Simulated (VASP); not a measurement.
OSZICAR of a VASP run on AlHf31O64:

File OSZICAR:
```
...
RMM:   6    -0.957534012308E+03   -0.44535E-05   -0.57951E-05   488   0.105E-02
  44 F= -.95753401E+03 E0= -.95753401E+03  d E =-.692165E-02
       N       E                     dE             d eps       ncg     rms          rms(c)
DAV:   1    -0.957534010442E+03   -0.25878E-05   -0.52239E-03   716   0.153E-01    0.226E-02
RMM:   2    -0.957534020137E+03   -0.96949E-05   -0.11952E-04   611   0.212E-02    0.923E-03
RMM:   3    -0.957534020065E+03    0.72316E-07   -0.10734E-05   361   0.587E-03    0.519E-03
RMM:   4    -0.957534019950E+03    0.11445E-06   -0.38405E-06   358   0.299E-03
  45 F= -.95753402E+03 E0= -.95753402E+03  d E =-.692930E-02
       N       E                     dE             d eps       ncg     rms          rms(c)
DAV:   1    -0.957533266302E+03    0.75376E-03   -0.22860E+00   620   0.322E+00    0.451E-01
RMM:   2    -0.957537334325E+03   -0.40680E-02   -0.48005E-02   614   0.431E-01    0.183E-01
RMM:   3    -0.957537415830E+03   -0.81505E-04   -0.62262E-03   670   0.123E-01    0.102E-01
RMM:   4    -0.957537358087E+03    0.57743E-04   -0.11703E-03   636   0.535E-02    0.327E-02
RMM:   5    -0.957537380313E+03   -0.22225E-04   -0.31461E-04   669   0.211E-02    0.246E-02
RMM:   6    -0.957537383519E+03   -0.32066E-05   -0.36147E-05   429   0.811E-03
  46 F= -.95753738E+03 E0= -.95753738E+03  d E =-.336357E-02
       N       E                     dE             d eps       ncg     rms          rms(c)
DAV:   1    -0.957537375454E+03    0.48587E-05   -0.15392E-02   716   0.264E-01    0.386E-02
RMM:   2    -0.957537403938E+03   -0.28485E-04   -0.33694E-04   614   0.361E-02    0.155E-02
RMM:   3    -0.957537404031E+03   -0.93125E-07   -0.35475E-05   423   0.101E-02    0.855E-03
RMM:   4    -0.957537403688E+03    0.34312E-06   -0.87546E-06   358   0.469E-03
  47 F= -.95753740E+03 E0= -.95753740E+03  d E =-.338374E-02
       N       E                     dE             d eps       ncg     rms          rms(c)
DAV:   1    -0.957536704303E+03    0.69973E-03   -0.15621E+00   614   0.266E+00    0.356E-01
RMM:   2    -0.957539494091E+03   -0.27898E-02   -0.33187E-02   614   0.359E-01    0.145E-01
RMM:   3    -0.957539529528E+03   -0.35437E-04   -0.42565E-03   673   0.102E-01    0.816E-02
RMM:   4    -0.957539474454E+03    0.55075E-04   -0.81966E-04   633   0.451E-02    0.272E-02
RMM:   5    -0.957539488855E+03   -0.14401E-04   -0.22216E-04   663   0.176E-02    0.204E-02
RMM:   6    -0.957539491009E+03   -0.21540E-05   -0.25058E-05   395   0.691E-03
  48 F= -.95753949E+03 E0= -.95753949E+03  d E =-.208732E-02
       N       E                     dE             d eps       ncg     rms          rms(c)
DAV:   1    -0.957539503887E+03   -0.15032E-04   -0.46879E-02   636   0.461E-01    0.631E-02
RMM:   2    -0.957539588661E+03   -0.84774E-04   -0.10217E-03   614   0.630E-02    0.255E-02
RMM:   3    -0.957539589348E+03   -0.68670E-06   -0.12390E-04   647   0.177E-02    0.144E-02
RMM:   4    -0.957539587374E+03    0.19742E-05   -0.25297E-05   386   0.820E-03
  49 F= -.95753959E+03 E0= -.95753959E+03  d E =-.218369E-02
       N       E                     dE             d eps       ncg     rms          rms(c)
DAV:   1    -0.957538867982E+03    0.72137E-03   -0.15341E+00   622   0.265E+00    0.311E-01
RMM:   2    -0.957541613557E+03   -0.27456E-02   -0.31395E-02   614   0.350E-01    0.122E-01
RMM:   3    -0.957541694482E+03   -0.80924E-04   -0.39449E-03   673   0.984E-02    0.701E-02
RMM:   4    -0.957541646875E+03    0.47607E-04   -0.66771E-04   633   0.412E-02    0.263E-02
RMM:   5    -0.957541659361E+03   -0.12486E-04   -0.18471E-04   677   0.160E-02    0.200E-02
RMM:   6    -0.957541660978E+03   -0.16175E-05   -0.16849E-05   363   0.622E-03
  50 F= -.95754166E+03 E0= -.95754166E+03  d E =-.207360E-02
       N       E                     dE             d eps       ncg     rms          rms(c)
DAV:   1    -0.957541657536E+03    0.18243E-05   -0.10178E-02   740   0.215E-01    0.243E-02
RMM:   2    -0.957541675149E+03   -0.17612E-04   -0.20236E-04   614   0.279E-02    0.991E-03
RMM:   3    -0.957541675569E+03   -0.42069E-06   -0.25430E-05   396   0.809E-03    0.600E-03
RMM:   4    -0.957541675510E+03    0.59859E-07   -0.58880E-06   357   0.351E-03
  51 F= -.95754168E+03 E0= -.95754168E+03  d E =-.208814E-02
       N       E                     dE             d eps       ncg     rms          rms(c)
DAV:   1    -0.957540952080E+03    0.72349E-03   -0.12112E+00   622   0.235E+00    0.283E-01
RMM:   2    -0.957543101881E+03   -0.21498E-02   -0.24458E-02   614   0.309E-01    0.112E-01
RMM:   3    -0.957543188198E+03   -0.86317E-04   -0.32218E-03   674   0.872E-02    0.637E-02
RMM:   4    -0.957543161004E+03    0.27193E-04   -0.50004E-04   647   0.353E-02    0.237E-02
RMM:   5    -0.957543170097E+03   -0.90929E-05   -0.12262E-04   615   0.135E-02    0.168E-02
RMM:   6    -0.957543171295E+03   -0.11974E-05   -0.11186E-05   358   0.508E-03
  52 F= -.95754317E+03 E0= -.95754317E+03  d E =-.149579E-02
       N       E                     dE             d eps       ncg     rms          rms(c)
DAV:   1    -0.957543170087E+03    0.97571E-08   -0.47331E-04   692   0.468E-02    0.739E-03
RMM:   2    -0.957543171124E+03   -0.10361E-05   -0.12430E-05   358   0.695E-03    0.338E-03
RMM:   3    -0.957543171103E+03    0.20154E-07   -0.71968E-07   259   0.177E-03    0.198E-03
RMM:   4    -0.957543171097E+03    0.66284E-08   -0.37392E-07   198   0.135E-03
  53 F= -.95754317E+03 E0= -.95754317E+03  d E =-.149559E-02
       N       E                     dE             d eps       ncg     rms          rms(c)
DAV:   1    -0.957542957588E+03    0.21352E-03   -0.86789E-01   622   0.198E+00    0.219E-01
RMM:   2    -0.957544476504E+03   -0.15189E-02   -0.17436E-02   614   0.260E-01    0.893E-02
RMM:   3    -0.957544536667E+03   -0.60163E-04   -0.22649E-03   673   0.731E-02    0.530E-02
RMM:   4    -0.957544510498E+03    0.26169E-04   -0.36501E-04   635   0.308E-02    0.191E-02
RMM:   5    -0.957544517279E+03   -0.67812E-05   -0.97071E-05   576   0.117E-02
  54 F= -.95754452E+03 E0= -.95754452E+03  d E =-.134618E-02
       N       E                     dE             d eps       ncg     rms          rms(c)
DAV:   1    -0.957544513384E+03   -0.28861E-05   -0.28355E-02   692   0.358E-01    0.392E-02
RMM:   2    -0.957544564704E+03   -0.51320E-04   -0.58437E-04   614   0.476E-02    0.171E-02
RMM:   3    -0.957544566902E+03   -0.21982E-05   -0.81877E-05   509   0.137E-02    0.106E-02
RMM:   4    -0.957544566107E+03    0.79457E-06   -0.11781E-05   358   0.565E-03
  55 F= -.95754457E+03 E0= -.95754457E+03  d E =-.139501E-02
       N       E                     dE             d eps       ncg     rms          rms(c)
DAV:   1    -0.957544504911E+03    0.61991E-04   -0.65468E-01   622   0.172E+00    0.191E-01
RMM:   2    -0.957545649613E+03   -0.11447E-02   -0.13324E-02   614   0.227E-01    0.806E-02
RMM:   3    -0.957545691635E+03   -0.42021E-04   -0.17821E-03   675   0.644E-02    0.485E-02
RMM:   4    -0.957545669785E+03    0.21849E-04   -0.31551E-04   638   0.280E-02    0.171E-02
RMM:   5    -0.957545674764E+03   -0.49792E-05   -0.80479E-05   546   0.109E-02
  56 F= -.95754567E+03 E0= -.95754567E+03  d E =-.110866E-02
       N       E                     dE             d eps       ncg     rms          rms(c)
DAV:   1    -0.957545679556E+03   -0.97705E-05   -0.95365E-03   724   0.207E-01    0.232E-02
RMM:   2    -0.957545697246E+03   -0.17691E-04   -0.20250E-04   614   0.280E-02    0.110E-02
RMM:   3    -0.957545697786E+03   -0.53973E-06   -0.27579E-05   402   0.828E-03    0.672E-03
RMM:   4    -0.957545697770E+03    0.16371E-07   -0.64425E-06   357   0.375E-03
  57 F= -.95754570E+03 E0= -.95754570E+03  d E =-.113166E-02
       N       E                     dE             d eps       ncg     rms          rms(c)
DAV:   1    -0.957545949334E+03   -0.25155E-03   -0.32910E-01   620   0.122E+00    0.141E-01
RMM:   2    -0.957546533260E+03   -0.58393E-03   -0.67624E-03   614   0.162E-01    0.583E-02
RMM:   3    -0.957546555134E+03   -0.21874E-04   -0.89586E-04   673   0.459E-02    0.345E-02
RMM:   4    -0.957546545239E+03    0.98946E-05   -0.14990E-04   628   0.196E-02    0.118E-02
RMM:   5    -0.957546547382E+03   -0.21426E-05   -0.33152E-05   413   0.750E-03
  58 F= -.95754655E+03 E0= -.95754655E+03  d E =-.849612E-03
       N       E                     dE             d eps       ncg     rms          rms(c)
DAV:   1    -0.957546502880E+03    0.42359E-04   -0.67909E-02   628   0.553E-01    0.637E-02
RMM:   2    -0.957546625094E+03   -0.12221E-03   -0.14005E-03   614   0.737E-02    0.269E-02
RMM:   3    -0.957546630440E+03   -0.53469E-05   -0.19508E-04   674   0.211E-02    0.161E-02
RMM:   4    -0.957546628599E+03    0.18410E-05   -0.29994E-05   407   0.891E-03
  59 F= -.95754663E+03 E0= -.95754663E+03  d E =-.930830E-03
       N       E                     dE             d eps       ncg     rms          rms(c)
DAV:   1    -0.957546724850E+03   -0.94410E-04   -0.25729E-01   628   0.108E+00    0.124E-01
RMM:   2    -0.957547184401E+03   -0.45955E-03   -0.52757E-03   614   0.143E-01    0.511E-02
RMM:   3    -0.957547203963E+03   -0.19562E-04   -0.71080E-04   676   0.406E-02    0.304E-02
RMM:   4    -0.957547196838E+03    0.71252E-05   -0.11317E-04   600   0.170E-02    0.109E-02
RMM:   5    -0.957547198205E+03   -0.13674E-05   -0.22742E-05   386   0.647E-03
  60 F= -.95754720E+03 E0= -.95754720E+03  d E =-.569606E-03
```

### Question
Which electronic solver shows in the log?

### Answer
Each ionic step opens with blocked Davidson (DAV) and goes on with RMM-DIIS (RMM), the pattern of ALGO = Fast. The INCAR had ALGO = Fast.

### Question
Can the final energy be trusted as converged?

### Answer
Convergence was not reached. It stopped with EDIFF = 1E-5, NELM = 100, NSW = 60 and EDIFFG = -0.03 after 60 ionic steps (PBE GGA, plane waves, VASP's PBE PAW potentials (set 64)). The run did not end as a converged relaxation.  The cell is charged, with a uniform compensating background. The supercell is sampled at Γ alone, which is coarse: total energies, pressure and levels can be off, energies of defects by several tenths of an eV.

The cell is a supercell with a defect, built from HfO2 (fluorite, the high-temperature cubic form, which is unstable at 0 K; the monoclinic form is the stable one): Al_Hf, charge -1. The run is not spin-polarised, so no state with unpaired spins was tried.
